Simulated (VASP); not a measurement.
Calculation: LDA (Ceperley-Alder, Perdew-Zunger), VASP's LDA PAW potentials (set 64) (plane waves; VASP).

VASP input:

**INCAR**
```
# general
SYSTEM   =  InAs
PREC     =  Accurate
ENCUT    =  400
LREAL    =  F
LASPH    =  T

# electronic loop
EDIFF    =  1E-7
NELM     =  100
ALGO     =  Normal
LMAXMIX  =  4

# smearing
ISMEAR   =  0
SIGMA    =  0.05

# ions
ISIF     =  2

# output
LWAVE    =  T
LCHARG   =  F
LORBIT   =  11
```

**KPOINTS_OPT**
```
k-points along high-symmetry lines
16
Line-mode
Reciprocal
  0.000000   0.000000   0.000000 ! GAMMA
 -0.500000  -0.500000   0.000000 ! X

 -0.500000  -0.500000   0.000000 ! X
 -0.375000  -0.375000   0.250000 ! U

 -0.375000   0.000000   0.375000 ! K
  0.000000   0.000000   0.000000 ! GAMMA

  0.000000   0.000000   0.000000 ! GAMMA
  0.000000   0.000000   0.500000 ! L

  0.000000   0.000000   0.500000 ! L
 -0.500000  -0.250000   0.250000 ! W

 -0.500000  -0.250000   0.250000 ! W
 -0.500000  -0.500000   0.000000 ! X
```

File POSCAR:
```
InAs
2.8901710
  0.0000000000   0.9999998376   0.9999998376
  0.9999998376   0.0000000000   0.9999998376
  0.9999998376   0.9999998376   0.0000000000
In As
1 1
Cartesian
  0.0000000000   0.0000000000   0.0000000000
  0.4999999188   0.4999999188   0.4999999188
```

File KPOINTS:
```
Automatic
0
gamma
 12 12 12
```

POTCAR, in this order: In_d As (LDA.64 set). Program: vasp_std.

Output of the run:

OSZICAR:
```
       N       E                     dE             d eps       ncg     rms          rms(c)
DAV:   1     0.104153603831E+03    0.10415E+03   -0.74775E+03  1890   0.130E+03
DAV:   2    -0.201343726543E+01   -0.10617E+03   -0.10289E+03  1947   0.301E+02
DAV:   3    -0.904333662360E+01   -0.70299E+01   -0.69930E+01  2482   0.859E+01
DAV:   4    -0.921244035974E+01   -0.16910E+00   -0.16904E+00  2152   0.148E+01
DAV:   5    -0.921979734200E+01   -0.73570E-02   -0.73567E-02  2720   0.265E+00    0.593E+00
DAV:   6    -0.889846998081E+01    0.32133E+00   -0.47079E-01  2781   0.149E+01    0.328E+00
DAV:   7    -0.884378515610E+01    0.54685E-01   -0.18253E-01  2605   0.480E+00    0.685E-01
DAV:   8    -0.884033662151E+01    0.34485E-02   -0.17703E-02  2381   0.199E+00    0.378E-01
DAV:   9    -0.884009075683E+01    0.24586E-03   -0.11422E-03  2266   0.340E-01    0.210E-01
DAV:  10    -0.884009532899E+01   -0.45722E-05   -0.18540E-04  2786   0.301E-01    0.922E-02
DAV:  11    -0.884009653264E+01   -0.12037E-05   -0.70608E-05  2855   0.196E-01    0.608E-02
DAV:  12    -0.884009248292E+01    0.40497E-05   -0.10645E-05  2337   0.496E-02    0.112E-02
DAV:  13    -0.884009255708E+01   -0.74163E-07   -0.13910E-06  2157   0.798E-03    0.386E-03
DAV:  14    -0.884009255010E+01    0.69842E-08   -0.46057E-08  1126   0.326E-03
   1 F= -.88400926E+01 E0= -.88400925E+01  d E =-.772275E-08
       N       E                     dE             ncg
       N       E                     dE             ncg
```

OUTCAR:
```
------------------------ aborting loop because EDIFF is reached ----------------------------------------
  FORCE on cell =-STRESS in cart. coord.  units (eV):
  Direction    XX          YY          ZZ          XY          YZ          ZX
  --------------------------------------------------------------------------------------
  Total        3.1127325      3.1127325      3.1127325     -0.0000000      0.0000000      0.0000000
  in kB      103.2885022    103.2885022    103.2885022     -0.0000000      0.0000000      0.0000000
  external PRESSURE =     103.2885022 kB  Pullay stress =       0.0000000 kB
  volume of cell :       48.28
      direct lattice vectors                 reciprocal lattice vectors
     0.000000000  2.890170531  2.890170531    -0.173000172  0.173000172  0.173000172
     2.890170531  0.000000000  2.890170531     0.173000172 -0.173000172  0.173000172
     2.890170531  2.890170531  0.000000000     0.173000172  0.173000172 -0.173000172
  FREE ENERGIE OF THE ION-ELECTRON SYSTEM (eV)
  ---------------------------------------------------
  free  energy   TOTEN  =        -8.8400925501 eV

  energy  without entropy=       -8.8400925424  energy(sigma->0) =       -8.84009255

 total charge

# of ion       s       p       d       tot
------------------------------------------
    1        0.871   0.890   9.908  11.669
    2        1.219   1.668   0.031   2.918
--------------------------------------------------
tot          2.090   2.557   9.939  14.587
```
(Selected blocks of OUTCAR.)

### OUTCAR
```
 val. band max:        5.8478585690   @ k =   0.0000   0.0000   0.0000

 cond. band min:       6.1460446922   @ k =   0.0000   0.0000   0.0000


 Fermi energy:         6.0013178936

 k-point     1 :       0.0000    0.0000    0.0000
  band No.  band energies     occupation
      1      -8.8762      2.00000
      2      -8.8762      2.00000
      3      -8.8762      2.00000
      4      -8.6793      2.00000
      5      -8.6793      2.00000
      6      -7.0411      2.00000
      7       5.8479      1.99999
      8       5.8479      1.99999
      9       5.8479      1.99999
     10       6.1460      0.00004
     11       9.7044      0.00000
     12       9.7044      0.00000
     13       9.7044      0.00000

 k-point     2 :       0.0833    0.0000    0.0000
  band No.  band energies     occupation
      1      -8.8948      2.00000
      2      -8.8718      2.00000
      3      -8.8718      2.00000
      4      -8.6796      2.00000
      5      -8.6796      2.00000
      6      -6.9463      2.00000
      7       4.6506      2.00000
      8       5.7296      2.00000
      9       5.7296      2.00000
     10       6.9982      0.00000
     11       9.7844      0.00000
     12       9.8684      0.00000
     13       9.8684      0.00000

 k-point     3 :       0.1667    0.0000    0.0000
  band No.  band energies     occupation
      1      -8.9414      2.00000
      2      -8.8604      2.00000
      3      -8.8604      2.00000
      4      -8.6797      2.00000
      5      -8.6797      2.00000
      6      -6.6750      2.00000
      7       3.2054      2.00000
      8       5.4486      2.00000
      9       5.4486      2.00000
     10       7.3633      0.00000
     11      10.2314      0.00000
     12      10.2314      0.00000
     13      10.3192      0.00000

 k-point     4 :       0.2500    0.0000    0.0000
  band No.  band energies     occupation
      1      -8.9974      2.00000
      2      -8.8465      2.00000
      3      -8.8465      2.00000
...
```

Unless said otherwise, spin-orbit coupling is left out, though it shifts the bands of the heavy elements here.

The compound is InAs in the zinc blende structure. This cell is one point of a volume scan, at 0.88 of the reference volume.
